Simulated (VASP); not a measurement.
Calculation: PBE GGA with D4 dispersion, VASP's PBE PAW potentials (set 64) (plane waves; VASP).

VASP ran on this input.

### POSCAR
```
Eu
1.0
 -2.2900000000   2.2900000000   2.2900000000
  2.2900000000  -2.2900000000   2.2900000000
  2.2900000000   2.2900000000  -2.2900000000
Eu
1
Cartesian
  0.0000000000   0.0000000000   0.0000000000
```

KPOINTS:
```
Automatic
0
gamma
  10 10 10
0 0 0
```

INCAR:
```
ALGO = Normal
EDIFF = 1E-6
EDIFFG = -0.01
ENCUT = 520
GGA = PE
IBRION = 2
ISIF = 3
ISMEAR = 1
IVDW = 13
LASPH = .True.
LCHARG = .False.
LMAXMIX = 6
LREAL = .False.
LWAVE = .False.
NELM = 100
NSW = 60
PREC = Accurate
SIGMA = 0.1
SYSTEM = Eu
```

POTCAR, in this order: Eu_2 (PBE.64 set). Program: vasp_std.

The resulting files:

### OSZICAR
```
       N       E                     dE             d eps       ncg     rms          rms(c)
DAV:   1     0.983307868009E+01    0.98331E+01   -0.37410E+03   784   0.804E+02
DAV:   2    -0.163748357558E+01   -0.11471E+02   -0.11318E+02  1040   0.112E+02
DAV:   3    -0.182907834636E+01   -0.19159E+00   -0.18621E+00  1128   0.107E+01
DAV:   4    -0.183046698764E+01   -0.13886E-02   -0.13885E-02  1120   0.116E+00
DAV:   5    -0.183047386551E+01   -0.68779E-05   -0.68779E-05  1128   0.731E-02    0.641E+00
DAV:   6    -0.184203466373E+01   -0.11561E-01   -0.15035E-03  1184   0.404E-01    0.382E+00
DAV:   7    -0.184852367990E+01   -0.64890E-02   -0.37022E-03  1160   0.605E-01    0.562E-02
DAV:   8    -0.184855986892E+01   -0.36189E-04   -0.11041E-04  1248   0.895E-02    0.140E-02
DAV:   9    -0.184856632485E+01   -0.64559E-05   -0.73389E-06  1192   0.220E-02    0.532E-03
DAV:  10    -0.184856611648E+01    0.20836E-06   -0.15929E-06  1056   0.100E-02
   1 F= -.20118787E+01 E0= -.20117728E+01  d E =-.201188E+01
       N       E                     dE             d eps       ncg     rms          rms(c)
DAV:   1    -0.197203350354E+01   -0.12347E+00   -0.24621E+00   832   0.161E+01    0.139E+00
DAV:   2    -0.189310553865E+01    0.78928E-01   -0.78174E-02  1136   0.277E+00    0.754E-01
DAV:   3    -0.185960812367E+01    0.33497E-01   -0.99237E-02  1168   0.298E+00    0.349E-01
DAV:   4    -0.185954101200E+01    0.67112E-04   -0.73453E-04   952   0.246E-01    0.178E-01
DAV:   5    -0.185955668673E+01   -0.15675E-04   -0.23265E-04  1160   0.124E-01    0.124E-02
DAV:   6    -0.185955354083E+01    0.31459E-05   -0.70636E-06  1200   0.230E-02    0.318E-03
DAV:   7    -0.185955373021E+01   -0.18938E-06   -0.11845E-07   456   0.303E-03
   2 F= -.20329410E+01 E0= -.20329356E+01  d E =-.210623E-01
       N       E                     dE             d eps       ncg     rms          rms(c)
DAV:   1    -0.195510112117E+01   -0.95548E-01   -0.21526E+00   832   0.153E+01    0.131E+00
DAV:   2    -0.188633481796E+01    0.68766E-01   -0.68666E-02  1136   0.263E+00    0.704E-01
DAV:   3    -0.185745641269E+01    0.28878E-01   -0.85755E-02  1152   0.281E+00    0.326E-01
DAV:   4    -0.185740750789E+01    0.48905E-04   -0.68117E-04   928   0.232E-01    0.150E-01
DAV:   5    -0.185741930165E+01   -0.11794E-04   -0.18364E-04  1144   0.116E-01    0.125E-02
DAV:   6    -0.185741602943E+01    0.32722E-05   -0.58744E-06  1176   0.214E-02    0.275E-03
DAV:   7    -0.185741620495E+01   -0.17552E-06   -0.95540E-08   408   0.276E-03
   3 F= -.20408294E+01 E0= -.20408005E+01  d E =-.289506E-01
       N       E                     dE             d eps       ncg     rms          rms(c)
DAV:   1    -0.185835018319E+01   -0.93415E-03   -0.54426E-02   872   0.242E+00    0.206E-01
DAV:   2    -0.185663266434E+01    0.17175E-02   -0.17231E-03  1128   0.422E-01    0.111E-01
DAV:   3    -0.185590915522E+01    0.72351E-03   -0.21705E-03  1152   0.449E-01    0.518E-02
DAV:   4    -0.185591064215E+01   -0.14869E-05   -0.17252E-05   984   0.377E-02    0.248E-02
DAV:   5    -0.185591354897E+01   -0.29068E-05   -0.49082E-06  1104   0.189E-02    0.213E-03
DAV:   6    -0.185591324260E+01    0.30637E-06   -0.10182E-07   408   0.314E-03
   4 F= -.20409767E+01 E0= -.20409292E+01  d E =-.290980E-01
```

File OUTCAR:
```
------------------------ aborting loop because EDIFF is reached ----------------------------------------
  Edisp (eV):   -0.18506
  FORCE on cell =-STRESS in cart. coord.  units (eV):
  Direction    XX          YY          ZZ          XY          YZ          ZX
  --------------------------------------------------------------------------------------
  Total       0.00023     0.00023     0.00023     0.00000     0.00000    -0.00000
  in kB       0.00878     0.00878     0.00878     0.00000     0.00000    -0.00000
  external pressure =        0.01 kB  Pullay stress =        0.00 kB
  volume of cell :       42.13
      direct lattice vectors                 reciprocal lattice vectors
    -2.192066637  2.192066637  2.192066637     0.000000000  0.228095256  0.228095256
     2.192066637 -2.192066637  2.192066637     0.228095256  0.000000000  0.228095256
     2.192066637  2.192066637 -2.192066637     0.228095256  0.228095256  0.000000000
 POSITION                                       TOTAL-FORCE (eV/Angst)
 -----------------------------------------------------------------------------------
      0.00000      4.38413      0.00000        -0.000000      0.000000     -0.000000
 -----------------------------------------------------------------------------------
    total drift:                               -0.000000      0.000000      0.000000
  FREE ENERGIE OF THE ION-ELECTRON SYSTEM (eV)
  ---------------------------------------------------
  free  energy   TOTEN  =        -2.0409766815 eV

  energy  without entropy=       -2.0408341097  energy(sigma->0) =       -2.04092916

 reached required accuracy - stopping structural energy minimisation
```
(Selected blocks of OUTCAR.)

**CONTCAR**
```
Eu
   1.00000000000000
    -2.1920666373392073    2.1920666373392073    2.1920666373392073
     2.1920666373392073   -2.1920666373392073    2.1920666373392073
     2.1920666373392073    2.1920666373392073   -2.1920666373392073
  Eu
     1
Direct
     1.0000000000000000    0.0000000000000000    1.0000000000000000
```

OUTCAR:
```
 val. band max:        1.8693332231   @ k =   0.5000   0.5000   0.3000

 cond. band min:       1.9200569708   @ k =  -0.4000  -0.4000   0.1000


 Fermi energy:         1.9101392691

 k-point     1 :       0.0000    0.0000    0.0000
  band No.  band energies     occupation
      1     -16.6114      2.00000
      2     -16.6114      2.00000
      3     -16.6114      2.00000
      4      -1.9668      2.00000
      5       4.4995      0.00000
      6       4.4995      0.00000
      7       4.4995      0.00000
      8       6.2715      0.00000

 k-point     2 :       0.1000    0.0000    0.0000
  band No.  band energies     occupation
      1     -16.6642      2.00000
      2     -16.6277      2.00000
      3     -16.6117      2.00000
      4      -1.7290      2.00000
      5       4.3026      0.00000
      6       4.3731      0.00000
      7       4.7397      0.00000
      8       5.9877      0.00000

 k-point     3 :       0.2000    0.0000    0.0000
  band No.  band energies     occupation
      1     -16.7985      2.00000
      2     -16.6697      2.00000
      3     -16.6125      2.00000
      4      -1.0747      2.00000
      5       3.8499     -0.00000
      6       3.8631     -0.00000
      7       5.4433      0.00000
      8       5.8669      0.00000

 k-point     4 :       0.3000    0.0000    0.0000
  band No.  band energies     occupation
      1     -16.9578      2.00000
      2     -16.7210      2.00000
      3     -16.6135      2.00000
      4      -0.1993      2.00000
      5       3.2651     -0.00000
      6       3.4194     -0.00000
      7       6.1019      0.00000
      8       6.4583      0.00000

 k-point     5 :       0.4000    0.0000    0.0000
  band No.  band energies     occupation
      1     -17.0818      2.00000
      2     -16.7619      2.00000
      3     -16.6143      2.00000
      4       0.5088      2.00000
      5       3.1077     -0.00000
      6       3.1129     -0.00000
      7       6.2480      0.00000
...
```

The 4f electrons are frozen in the core of the lanthanide potential, so 4f levels and their magnetism are missing. Eu is a metal here: the printed band edges are only levels of the k-mesh on either side of the Fermi energy, not a gap. Energy and stress use the plane-wave basis of the starting cell.

The crystal is elemental Eu in the bcc structure. This run relaxes it. Symmetry was kept, so distortions that lower it aren't found.
